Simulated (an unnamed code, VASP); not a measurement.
One calculation of RuIF, two programs

File INCAR:

```
  ALGO = Normal
  DIPOL = 0.5 0.5 0.304
  EDIFF = 1E-7
  ENCUT = 520
  GGA = PE
  IDIPOL = 3
  ISIF = 2
  ISMEAR = -1
  LASPH = T
  LCHARG = F
  LDIPOL = T
  LREAL = F
  LWAVE = F
  NBANDS = 21
  NELM = 80
  PREC = Accurate
  SIGMA = 0.02
```

Contents of KPOINTS:

```
k-points
0
Gamma
  12 12 1
```

The input POSCAR:

```
RuIF
1.0
    3.7203875528      0.0000000000      0.0000000000
   -1.8601937764      3.2219501327      0.0000000000
    0.0000000000      0.0000000000     29.5767947488
Ru F I
1 1 1
Direct
    0.0000000000      0.0000000000      0.3083604478
    0.3333333333      0.6666666667      0.3408877009
    0.6666666667      0.3333333333      0.2636296742
```

Input for the unnamed code:

```yaml
crystal:
  lattice:
    - [3.7203875528, 0.0, 0.0]
    - [-1.8601937764, 3.2219501327, 0.0]
    - [0.0, 0.0, 29.5767947488]
  atoms:
    - { symbol: Ru, position: [0.0, 0.0, 0.3083604478] }
    - { symbol: F, position: [0.3333333333, 0.6666666667, 0.3408877009] }
    - { symbol: I, position: [0.6666666667, 0.3333333333, 0.2636296742] }
  periodic: [true, true, false]
kpoints:
  mp_grid: { grid: [12, 12, 1] }
  band_path:
    path:
      - [0, 0, 0]
      - [0.5, 0, 0]
      - [0.3333333333333, 0.3333333333333, 0]
      - [0, 0, 0]
    npoints: 10
hamiltonian:
  xc: pbe
scf:
  occupations: { method: fermi_dirac, width: 0.02 }
  n_extra_bands: 4
output:
  forces: true
  stress: true
  eigenvalues: true
```

The cell was built by a generator and needn't be a form met in nature.

Alike in both runs: task single point; functional PBE; k mesh 12 × 12 × 1; occupations fermi-dirac, width 0.02 eV; no spin polarisation.

```csv
,VASP,unnamed code
version,VASP 6.6.1,unnamed code
potentials or method,"VASP PAW PBE potentials, release 64 (Ru_pv, F, I)","plane waves, PAW"
plane-wave cutoff (eV),520,420
valence electrons in the cell,28,40
```

VASP gave:

* gap on the k mesh at the Fermi level (eV): 1.04
* rms of the force components (eV/Å): 0.118

What did the unnamed code give for the same quantities?

gap on the k mesh at the Fermi level (eV): 1.04; rms of the force components (eV/Å): 0.113.

Atom by atom the forces differ by 0.009 eV/Å (rms over components). The two sets of potentials don't hold the same shells in valence.

Caveats: spin-orbit coupling is left out, which moves the levels of the heavy elements. Expect the measured gap to be larger: semilocal functionals such as PBE lack the derivative discontinuity.

How long it took:

- unnamed code: 7.8 s of wall time on 4 threads of an Arm Neoverse V2, started by `dft run input.yaml --threads 4 --pin off --max-ram 5529MiB --backend cpu --events-out ev --progress --plain --runs-dir out`.

Each time is that of a single run on a shared host, so it is rough. A run may also have computed things that aren't shown. The unnamed code was a development build. These times show the scale of the cost.
